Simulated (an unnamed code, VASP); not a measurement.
## TiO2 in two plane-wave programs

Aim: how closely do two programs agree when they are given the same cell, functional and k mesh? Of the first pair: The structure shown is the start of the unnamed-code relaxation below; VASP solves that cell, so the two are compared at the walk's first step.

Method: plane waves, with VASP 6.6.1 beside it; PBEsol, DFT+U, in the unnamed code.

## (1) Set-up

The cell holds 96 atoms: 32 Ti and 64 O. Cell: a = 10.904 Å, b = 10.904 Å, c = 12.987 Å, α = 53.4°, β = 53.4°, γ = 73.1°. It derives from TiO2 (TiO2 (P4_2/mnm)). Nearest the centre at fractional (0.438, 0.688, 0.438): O85 at 0.86 Å, Ti12 at 1.78 Å, Ti29 at 1.78 Å, O46 at 2.24 Å, O50 at 2.25 Å, O60 at 2.25 Å, O83 at 2.66 Å, O89 at 2.66 Å. The cell carries charge −1.

## (2) the unnamed code: relaxation, PBEsol, DFT+U

The unnamed code runs on its PAW soft_1 files.

The two programs are compared at the cell with which this relaxation starts, whose forces are those of its first step.

The input, input.yaml:

```yaml
crystal:
  lattice:
    - [0.0, 9.18332862, 5.87840906]
    - [9.18332862, 0.0, 5.87840906]
    - [9.18332862, 9.18332862, 0.0]
  atoms:
    - { symbol: Ti, position: [-0.000309, -0.000324, 0.000358] }
    - { symbol: Ti, position: [0.249672, 0.249683, 0.250361] }
[... 1 atom line left out ...]
    - { symbol: Ti, position: [0.374695, 0.374671, 0.375348] }
[... 1 atom line left out ...]
    - { symbol: O, position: [0.249659, 0.249698, 0.40273] }
[... 1 atom line left out ...]
    - { symbol: O, position: [0.24969, 0.249671, 0.097979] }
[... 1 atom line left out ...]
    - { symbol: O, position: [0.277061, 0.47231, 0.125336] }
[... 1 atom line left out ...]
    - { symbol: O, position: [0.472306, 0.277051, 0.12537] }
[... 1 atom line left out ...]
    - { symbol: Ti, position: [0.249675, 0.249696, 0.750339] }
    - { symbol: Ti, position: [0.124672, 0.124684, 0.62536] }
[... 1 atom line left out ...]
    - { symbol: O, position: [-0.000318, -0.000306, 0.65272] }
[... 1 atom line left out ...]
    - { symbol: O, position: [-0.000316, -0.000323, 0.84798] }
[... 1 atom line left out ...]
    - { symbol: O, position: [0.027056, 0.222306, 0.875348] }
[... 4 atom lines left out ...]
    - { symbol: Ti, position: [0.249682, 0.749677, 0.250345] }
    - { symbol: Ti, position: [0.124696, 0.624672, 0.125333] }
[... 1 atom line left out ...]
    - { symbol: O, position: [-0.000322, 0.499684, 0.152723] }
[... 1 atom line left out ...]
    - { symbol: O, position: [-0.000305, 0.499675, 0.34797] }
[... 7 atom lines left out ...]
    - { symbol: Ti, position: [0.124666, 0.624704, 0.625322] }
[... 2 atom lines left out ...]
    - { symbol: O, position: [0.249678, 0.749693, 0.902717] }
[... 1 atom line left out ...]
    - { symbol: O, position: [0.243222, 0.743213, 0.609446] }
[... 1 atom line left out ...]
    - { symbol: O, position: [0.277059, 0.972311, 0.625347] }
[... 1 atom line left out ...]
    - { symbol: O, position: [0.472306, 0.777051, 0.625356] }
[... 1 atom line left out ...]
    - { symbol: Ti, position: [0.749698, 0.249668, 0.250358] }
[... 2 atom lines left out ...]
    - { symbol: O, position: [0.506148, 0.006154, 0.141248] }
    - { symbol: O, position: [0.749673, 0.249694, 0.402722] }
    - { symbol: O, position: [0.506151, 0.00614, 0.346525] }
    - { symbol: O, position: [0.749698, 0.249686, 0.097966] }
    - { symbol: O, position: [0.52706, 0.22231, 0.375335] }
[... 1 atom line left out ...]
    - { symbol: O, position: [0.722311, 0.027055, 0.375353] }
    - { symbol: O, position: [0.972315, 0.277056, 0.125356] }
    - { symbol: Ti, position: [0.499679, -0.000315, 0.500365] }
    - { symbol: Ti, position: [0.749669, 0.249705, 0.750354] }
    - { symbol: Ti, position: [0.624672, 0.124696, 0.625358] }
    - { symbol: Ti, position: [0.87468, 0.374697, 0.875348] }
    - { symbol: O, position: [0.499682, -0.000313, 0.652721] }
[... 1 atom line left out ...]
    - { symbol: O, position: [0.499695, -0.000329, 0.847975] }
[... 2 atom lines left out ...]
    - { symbol: O, position: [0.777062, 0.472315, 0.625333] }
[... 10 atom lines left out ...]
    - { symbol: O, position: [0.534786, 0.714583, 0.375348] }
    - { symbol: O, position: [0.777067, 0.972321, 0.125331] }
    - { symbol: O, position: [0.722309, 0.527067, 0.375342] }
    - { symbol: O, position: [0.972303, 0.777054, 0.125357] }
    - { symbol: Ti, position: [0.499669, 0.499699, 0.500346] }
    - { symbol: Ti, position: [0.749654, 0.749703, 0.750358] }
    - { symbol: Ti, position: [0.624668, 0.624688, 0.625349] }
    - { symbol: Ti, position: [0.874675, 0.874695, 0.875348] }
    - { symbol: O, position: [0.499682, 0.499681, 0.652724] }
[... 1 atom line left out ...]
    - { symbol: O, position: [0.499701, 0.49966, 0.847978] }
[... 4 atom lines left out ...]
    - { symbol: O, position: [0.972291, 0.777058, 0.625369] }
total_charge: -1
basis:
  ecutwfc: 420
  xc_grid: 2
hamiltonian:
  xc: pbesol
  hubbard:
    sites: [{ species: Ti, l: d, u_eff: 5.0 }]
    projectors: ortho-atomic
  pseudopotentials: { kind: paw, paw: { folder: soft_1 }, xc_functional: pbe }
kpoints:
  mp_grid: { grid: [1, 1, 1] }
magnetization:
  spin_polarized: true
  initial_magnetization: 1
  spin_locking: { lock_magnetization: hard }
scf:
  occupations: { method: fermi_dirac, width: 0.01 }
  max_iter: 120
  lower_state_search: "off"
output:
  forces: true
relax:
  f_tol: 0.015
  max_steps: 70
  escape_saddle: false
checkpoint:
  write: "../B.relax.run"
  compress: false
  write_wavefunctions: true
  write_every: 100000
```

On the command line:

```
$ dft run input.yaml --threads 32 --pin off --max-ram 84787MiB --backend cuda --events-out ev --progress --plain --runs-dir out --max-vram 78GiB
```

Numbers of over 12 decimals in the logs are rounded to 6 here.

The log of the run:

```text
Engine: dft, aarch64-unknown-linux-gnu
Pseudopotentials: kind: paw
Pseudopotential: Ti, paw, valence charge 12, recommended cutoff 420 eV (normal), soft_1/Ti.paw
Pseudopotential: O, paw, valence charge 6, recommended cutoff 420 eV (normal), soft_1/O.paw
Functional definition: PBEsol
  exchange = pbesol_x
  correlation = pbesol_c
[...]
Crystal: 96 atoms, lattice volume = 991.494 Å³
Basis set: ecut = 420 eV, 19359 PW (Γ), exchange–correlation on 150×150×180 points (8 copies of the dense FFT grid, shifted against one another)
Bands: 481, of which v1, the nominal top of the filled ones, is band 385 counted from 1 (384 counted from 0)
Symmetry: 1 space group operations
Space group: P1 (ITA 1), of the structure as read, at distance tolerance 1.0e-4 Å
Magnetic group: BNS 1.1 (UNI 1), of the structure as read, at distance tolerance 1.0e-4 Å
k-points: 1
Non-local potential: Ti, projectors of the file, l = 0: 3, l = 1: 2, l = 2: 3, l = 3: 1
Non-local potential: O, projectors of the file, l = 0: 2, l = 1: 2, l = 2: 1
PAW form: soft (Blöchl's): semilocal exchange-correlation on the pseudo side does not see the compensation charge
PAW frozen core: Ti, regenerated for the run's functional, and the local potential with it (the file was generated under x = pbe(κ = 0.804, μ = 0.219515), c = pbe(β = 0.066725))
PAW frozen core: O, regenerated for the run's functional, and the local potential with it (the file was generated under x = pbe(κ = 0.804, μ = 0.219515), c = pbe(β = 0.066725))
PAW one-centre angular grid: Ti, 590 points (default); XC on 64 Gauss nodes
PAW one-centre angular grid: O, 110 points (default); XC on 64 Gauss nodes
Initial density: superposition of atomic densities (chi_scale 0.1, normalization cell, long waves kept (reshape's long-wave potential 0.04 eV rms))
Starting moments: Σ|m| = 1 μB on 1 of 96 sites
Initial wavefunctions: pseudopotential atomic-orbital guess
[...]
Functional: x = pbesol(κ = 0.804, μ = 0.123457), c = pbesol(β = 0.046)
SCF iter   1: F=—  HF=-115058.922590 eV  |Δ(HF+E_count)|=         —  Δρ=4.74e-2 (↑4.74e-2 ↓4.74e-2)  dr2=9.22e1  dr2_m=1.79e-1  M=1.000 μB ∫|m|=1.293 μB  Hψ=3058
preconditioner: auto → Resta (q_TF=auto, 2.615 Å⁻¹)  ε∞=7.1  [insulator: Δε(μ)=0.227 eV  Ē_g=10.776 eV  σ=0.010 eV  W_gap=1.00  n_scr=296 (ndim 8)  ℏωp=26.7 eV  f_vac=0.000  D(μ)=0.00/eV (n_scr^D=0)  ε∞_Penn≈7.1]
spin=Collinear: Resta preconditioning applied to the charge; magnetization (m = ρ↑ − ρ↓) channel mixes plain (no charge-response kernel on spin).
SCF iter   2: F=—  HF=-115047.830286 eV  |Δ(HF+E_count)|=    1.11e1  Δρ=2.33e-2 (↑2.33e-2 ↓2.30e-2)  dr2=1.81e1  dr2_m=9.86e-2  M=1.000 μB ∫|m|=1.296 μB  Hψ=1635
[...]
SCF iter  10: F=-115049.701150 eV  HF=-115049.701151 eV  |Δ(HF+E_count)|=   7.25e-7  Δρ=1.04e-5 (↑1.04e-5 ↓9.75e-6)  dr2=3.14e-6  dr2_m=2.41e-8  M=1.000 μB ∫|m|=1.170 μB  Hψ=2366
SCF 1 converged in 10 iterations: F = -115049.701150 eV  dr2 = 3.14e-6
  greatest PAW one-centre occupation: 0.999 electrons in one spin orbital (limit 2), on the Ti atom at site 27 (counted from 0), in its partial waves of l = 0
relax step   1: F+E_penalty+E_count = -115049.70115035 eV  Δ(F+E_penalty+E_count) = +0.000e0 eV  max|allowed force component| = 1.126e0 eV/Å  Δτ_max = 0.0000 Å  (10 SCF iters, dr2 threshold 5.63e-6 eV, accepted)
[... from here on, the SCF cycles and remarks between the steps are left out ...]
relax step   2: F+E_penalty+E_count = -115049.87952836 eV  Δ(F+E_penalty+E_count) = -1.784e-1 eV  max|allowed force component| = 5.246e-1 eV/Å  Δτ_max = 0.0415 Å  (5 SCF iters, dr2 threshold 7.93e-5 eV, accepted)
relax step   3: F+E_penalty+E_count = -115049.90461564 eV  Δ(F+E_penalty+E_count) = -2.509e-2 eV  max|allowed force component| = 4.792e-1 eV/Å  Δτ_max = 0.0486 Å  (6 SCF iters, dr2 threshold 1.72e-5 eV, accepted)
relax step   4: F+E_penalty+E_count = -115049.92879796 eV  Δ(F+E_penalty+E_count) = -2.418e-2 eV  max|allowed force component| = 4.823e-2 eV/Å  Δτ_max = 0.0153 Å  (5 SCF iters, dr2 threshold 4.98e-5 eV, accepted)
relax step   5: F+E_penalty+E_count = -115049.92953049 eV  Δ(F+E_penalty+E_count) = -7.325e-4 eV  max|allowed force component| = 3.066e-2 eV/Å  Δτ_max = 0.0014 Å  (6 SCF iters, accepted)
relax step   6: F+E_penalty+E_count = -115049.92972185 eV  Δ(F+E_penalty+E_count) = -1.914e-4 eV  max|allowed force component| = 3.559e-2 eV/Å  Δτ_max = 0.0031 Å  (6 SCF iters, accepted)
relax step   7: F+E_penalty+E_count = -115049.93002684 eV  Δ(F+E_penalty+E_count) = -3.050e-4 eV  max|allowed force component| = 1.073e-2 eV/Å  Δτ_max = 0.0015 Å  (5 SCF iters, dr2 threshold 5.12e-7 eV, accepted)
relax step   8: F+E_penalty+E_count = -115049.93002687 eV  Δ(F+E_penalty+E_count) = -2.825e-8 eV  max|allowed force component| = 1.072e-2 eV/Å  Δτ_max = 0.0000 Å  (2 SCF iters, accepted)
[...]
NSCF: frozen V_eff on 1 k-points
the band table was solved once a step of the walk had ended and its energy, with any forces and stress, was formed, with the checks that follow a solve (3324 applications of the Hamiltonian). They found nothing against the state; the energy, forces and stress were not computed again (output.eigenvalues in the input reference)
SCF converged after 2 iterations
Magnetization: 1.0000 μB (385.0000 up, 384.0000 down)
Absolute magnetization: 1.1656 μB (∫|ρ↑−ρ↓|, with the PAW one-centre terms)
Spin contamination: 0.0044 ħ² per cell (⟨S²⟩ above its minimum at these occupations)
Per-site moments (μB) at R_I (Å): [(1.5415158213307124e-5, 0.796537), (-0.000221624, 0.792222), (0.000117246, 0.800161), (-1.1752218685885578e-5, 0.800285), (-2.9956015040651798e-5, 0.800165), (-2.5869806989688085e-5, 0.800285), (-2.5837219948680017e-5, 0.800282), (-2.5844715476250493e-5, 0.800278), (-0.000132688
Free energy (F): -115049.930027 eV
Harris-Foulkes:  -115049.930027 eV  (|F-HF|=6.84e-10)
Internal energy: -115049.930027 eV  (E = F + TS)
E sigma→0 (E₀):  -115049.930027 eV
Fermi energy:    10.966880 (↑ 10.970928, ↓ 10.704721) eV
--- Per-component energies (eV) ---
  E_band       = -6273.320450
  E_kinetic    = 19713.319052
  E_local      = -50773.738961  (includes V_loc(G=0)·N_el)
  E_nonlocal   = 5196.725422
  E_hartree    = 19093.428147
  E_xc         = -8260.824512
  E_vxc        = -10509.272695  (∫ρ·V_xc dr)
  E_hubbard    = 124.511132  (on-site DFT+U / exact-exchange correction)
  E_vhub       = 84.185518  (the Hubbard potential's part of the band-sum identity)
  E_paw        = -42503.236472  (= ΣΔE_a)
  E_vpaw       = -8171.440447  (= ΣTr[D̂ρ^β])
  E_aug_tail   = 0.047255  (compensation charges beyond the density's cutoff)
  E_ewald      = -57646.879821
  E_core_change = 6.718731  (= ΣΔE_core)
  E_smearing   = -0.000000  (= −TS)
  E_closure    = 0.000000  (closes the sum)
  E_deformation_potential = -18.952576  (in the stress; not in F)
  Σ components = -115049.930027   (vs F -115049.930027, Δ=0.00e0)
--- Forces (eV/Å), atoms counted from 1 ---
  atom   1  Ti     0.00259178    -0.00270346    -0.00330842
  atom   2  Ti    -0.00079834     0.00073534     0.00485074
  atom   3  Ti     0.00040161    -0.00389059    -0.00001185
  atom   4  Ti     0.00006146    -0.00006595     0.00006820
  atom   5  O     -0.00000952     0.00210574     0.00020831
  atom   6  O      0.00212678     0.00120008     0.00011520
  [... 90 more lines of this table ...]
  max |Σ_I F_I| component: 4.12e-6 eV/Å
--- Band table (eV) ---
  k-point 0 ↑: bands = ["-48.4789", "-48.4778", "-48.4630", "-48.4628", "-48.4563", "-48.4555", "-48.4552", "-48.4529", "-48.4364", "-48.4358", "-48.4351", "-48.4348", "-48.4335", "-48.4319", "-48.418
  k-point 0 ↓: bands = ["-48.4788", "-48.4777", "-48.4629", "-48.4627", "-48.4564", "-48.4555", "-48.4552", "-48.4529", "-48.4365", "-48.4359", "-48.4352", "-48.4350", "-48.4334", "-48.4318", "-48.417
Occupation matrices written to <dir>
--- Relaxed structure (8 steps of the walk, 8 accepted, 0 SCFs on fresh bases) ---
  F+E_penalty+E_count = -115049.93002687 eV   max|allowed force component| = 1.072e-2 eV/Å
  atoms:
    - { symbol: Ti, position: [-0.000284327, -0.000498643, 0.000425979] }
    - { symbol: Ti, position: [0.249571, 0.249299, 0.250598] }
    - { symbol: Ti, position: [0.124896, 0.124471, 0.125495] }
    - { symbol: Ti, position: [0.374685, 0.374682, 0.375348] }
    - { symbol: O, position: [-0.000278782, 2.5380207886526682e-5, 0.152616] }
    - { symbol: O, position: [0.250576, 0.248987, 0.402627] }
  [... 90 more lines of this table ...]
```

Elapsed: 9.1 s, on 1 × NVIDIA GB200 (shared by up to 2 runs) with 32 threads of Arm Neoverse V2, shared host; peak memory 1.6 GiB.

In the SCF lines HF is the Harris–Foulkes energy and dr2 the Hartree energy of the density residual, in eV; the loop may stop once dr2 is under the threshold and the program's other checks hold. Hψ counts applications of the Hamiltonian.

## (3) VASP: single point, PBEsol, DFT+U, start cell, pair 1

The same cell, functional, mesh and smearing now go to VASP, with its own data sets.

Lines of VASP's logs that name or quote its potential files are left out.

The input, INCAR:

```
SYSTEM = TiO2
PREC = Accurate
ENCUT = 520
EDIFF = 1E-06
NELM = 200
ISMEAR = -1
SIGMA = 0.01
LREAL = Auto
ALGO = Normal
GGA = PS
NELECT = 769
NBANDS = 456
ISPIN = 2
MAGMOM = 0 -0 0 -0 -0 0 0 -0 0 0.01 0 0.67 0 0.01 0.01 0 0.01 0 0.01 -0 0.01 0 0 0 0 -0 0 -0 -0 0 0 -0 -0 -0 -0 -0 -0 -0 -0.01 -0 -0 -0 -0 -0 -0 -0 -0 -0 -0 -0 -0 -0 -0 -0 -0 -0 -0 -0 -0 -0 -0 -0 -0 -0 -0 -0 -0 -0 -0 -0 -0 -0 -0 -0 -0 -0 -0 -0 -0 -0 -0 -0 -0 -0 -0.01 -0 -0 -0 -0 -0 -0 -0 -0 -0 -0 -0
LDAU = .TRUE.
LDAUTYPE = 2
LDAUL = 2 -1
LDAUU = 5 0
LDAUJ = 0 0
LDAUPRINT = 1
LASPH = .TRUE.
LMAXMIX = 4
LORBIT = 11
LWAVE = .FALSE.
LCHARG = .FALSE.
ISIF = 2
NUPDOWN = 1
GGA_COMPAT = .FALSE.
NCORE = 2
```

The input, POSCAR:

```
TiO2
1.0
    0.0000000000      9.1833286173      5.8784090624
    9.1833286173      0.0000000000      5.8784090624
    9.1833286173      9.1833286173      0.0000000000
Ti O
32 64
Direct
    0.9996597719      0.9996597719      0.0003402281
    0.2496423751      0.2496423751      0.2503941794
[... 1 atom line left out ...]
    0.3746762052      0.3746762052      0.3753786265
[... 1 atom line left out ...]
    0.2496729856      0.2497818786      0.7502912303
[... 1 atom line left out ...]
    0.3747306517      0.3746217587      0.8753607344
[... 1 atom line left out ...]
    0.2496917581      0.7497283125      0.2503447964
[... 1 atom line left out ...]
    0.3746405311      0.8746770856      0.3754143005
[... 1 atom line left out ...]
    0.2496917581      0.7497283125      0.7502724578
    0.1246579280      0.6246944824      0.6252880107
[... 1 atom line left out ...]
    0.4996606523      0.9996240979      0.0003759021
[... 1 atom line left out ...]
    0.6246944824      0.1246579280      0.1253603492
[... 1 atom line left out ...]
    0.4996606523      0.9996240979      0.5004124566
[... 4 atom lines left out ...]
    0.7496926385      0.7496926385      0.2503804704
    0.6246588084      0.6246588084      0.1253960233
[... 1 atom line left out ...]
    0.4996555888      0.4997644818      0.5003086271
[... 1 atom line left out ...]
    0.6246043619      0.6247132549      0.6253781312
[... 7 atom lines left out ...]
    0.2145847552      0.0348024488      0.3753973989
[... 2 atom lines left out ...]
    0.2496423751      0.2496423751      0.9027720098
[... 1 atom line left out ...]
    0.2497274321      0.2497274321      0.5978955077
[... 1 atom line left out ...]
    0.2770536505      0.4722987598      0.6253424572
[... 1 atom line left out ...]
    0.4722987598      0.2770536505      0.6253424572
[... 1 atom line left out ...]
    0.2432274240      0.7432639784      0.4041413295
[... 2 atom lines left out ...]
    0.0270353733      0.7223170371      0.3753241800
    0.2770179765      0.9722996402      0.1253415768
    0.2223349291      0.5270174812      0.3753786265
    0.4723175323      0.7770000844      0.1253960233
    0.9996240979      0.4996606523      0.6527537326
[... 1 atom line left out ...]
    0.9997091549      0.4997457093      0.8479137849
    0.2432274240      0.7432639784      0.6094045928
    0.0270353733      0.7223170371      0.8753607344
    0.2770179765      0.9722996402      0.6253781312
    0.2222804826      0.5270719277      0.8753607344
    0.4722630858      0.7770545309      0.6253781312
    0.5061555969      0.0062279354      0.1412131566
[... 1 atom line left out ...]
    0.5060705399      0.0061428784      0.3465614769
[... 2 atom lines left out ...]
    0.7770545309      0.4722630858      0.1253415768
[... 10 atom lines left out ...]
    0.4997100353      0.4997100353      0.1526677952
    0.7496926385      0.7496926385      0.4027217464
    0.4997100353      0.4997100353      0.3479129045
    0.7496926385      0.7496926385      0.0979303014
    0.5347676551      0.7145499616      0.3753598540
    0.7771039139      0.9723490232      0.1252921938
    0.7222813630      0.5270362537      0.3753598540
    0.9722639662      0.7770188569      0.1253772508
    0.4997100353      0.4997100353      0.6527043496
[... 1 atom line left out ...]
    0.4997100353      0.4997100353      0.8479494590
[... 4 atom lines left out ...]
    0.9722639662      0.7770188569      0.6254138053
```

The input, KPOINTS:

```
Automatic mesh
0
Gamma
1 1 1
0 0 0
```

The projector-augmented-wave data sets are Ti_sv and O (PBE family, release 64).

On the command line:

```
$ mpirun -np 8 vasp_gam
```

The log of the run:

```text
[banner, memory and clock lines left out]
running    8 mpi-ranks, on    1 nodes
[...]
|                                                                             |
|               ----> ADVICE to this user running VASP <----                  |
|                                                                             |
|     You enforced a specific xc type in the INCAR file but a different       |
|     [... a line on the potential file left out ...]
|     I HOPE YOU KNOW WHAT YOU ARE DOING!                                     |
|                                                                             |

 LDA part: xc-table for (Slater+PW92), standard interpolation
 POSCAR, INCAR and KPOINTS ok, starting setup
[...]
entering main loop
       N       E                     dE             d eps       ncg     rms          rms(c)
DAV:   1     0.162453183236E+05    0.16245E+05   -0.41499E+05  1856   0.213E+03
DAV:   2     0.342877307221E+04   -0.12817E+05   -0.12378E+05  1840   0.678E+02
DAV:   3    -0.391971153871E+03   -0.38207E+04   -0.36211E+04  2248   0.305E+02
DAV:   4    -0.103485347418E+04   -0.64288E+03   -0.63744E+03  2528   0.127E+02
DAV:   5    -0.107609204737E+04   -0.41239E+02   -0.41170E+02  2808   0.317E+01BRMIX: very serious problems
 the old and the new charge density differ
 old charge density:   768.00000 new  769.00000
    0.129E+02
DAV:   6    -0.775508697596E+03    0.30058E+03   -0.16771E+03  2520   0.105E+02    0.445E+01
DAV:   7    -0.780755762884E+03   -0.52471E+01   -0.15308E+02  2392   0.207E+01    0.266E+01
DAV:   8    -0.781165935794E+03   -0.41017E+00   -0.19113E+01  2520   0.986E+00    0.807E+00
DAV:   9    -0.781621974659E+03   -0.45604E+00   -0.33556E+00  2640   0.495E+00    0.478E+00
[...]
DAV:  29    -0.781881681149E+03   -0.43937E-06   -0.21231E-05  1520   0.170E-03    0.736E-04
DAV:  30    -0.781881681404E+03   -0.25464E-06   -0.24510E-05  1624   0.170E-03    0.469E-04
DAV:  31    -0.781881681528E+03   -0.12391E-06   -0.57524E-06  1424   0.923E-04
   1 F= -.78188168E+03 E0= -.78188168E+03  d E =-.259816E-11  mag=     1.0000
```

Hardware: 8 MPI ranks of Intel Xeon 6975P-C (Granite Rapids), shared host.

From OUTCAR (step 3):

```text
  FREE ENERGIE OF THE ION-ELECTRON SYSTEM (eV)
  ---------------------------------------------------
  free  energy   TOTEN  =      -781.8816815279 eV

  energy  without entropy=     -781.8816815279  energy(sigma->0) =     -781.88168153

 magnetization (x)
# of ion       s       p       d       tot
------------------------------------------
    1       -0.000  -0.000   0.000   0.000
    2       -0.000  -0.000  -0.000  -0.000
    3        0.000   0.000   0.000   0.000
    4        0.000  -0.000   0.000   0.000
    5       -0.000  -0.000  -0.000  -0.000
    6       -0.000  -0.000   0.000   0.000
    7        0.000   0.000   0.000   0.000
    8        0.000  -0.000   0.000   0.000
    9        0.000   0.000   0.001   0.001
   10        0.001   0.001   0.012   0.013
   11       -0.000  -0.000   0.003   0.003
   12        0.007   0.007   0.827   0.840
   13        0.000   0.000   0.001   0.001
[...]
--------------------------------------------------
tot          0.009  -0.041   0.941   0.909
```

The run ends at a pressure of 13.50 GPa, with forces up to 2.1 eV/Å.

(Part 1 of 2 ends here.)

[Lines on the potential files, build, host, timing and source positions are cut from VASP's logs without a mark.]

[Logs are printed without paths, hosts, clocks, repeated set-up lines and the standing remarks that a program may print on its own settings, such as how far it seeks lower states.]

[Hosts, paths, dates, database ids (printed as entryN), source tags and the programs' standing remarks are cut or masked in the printed files.]

[VASP runs that did not converge can be left out without a line of their own.]
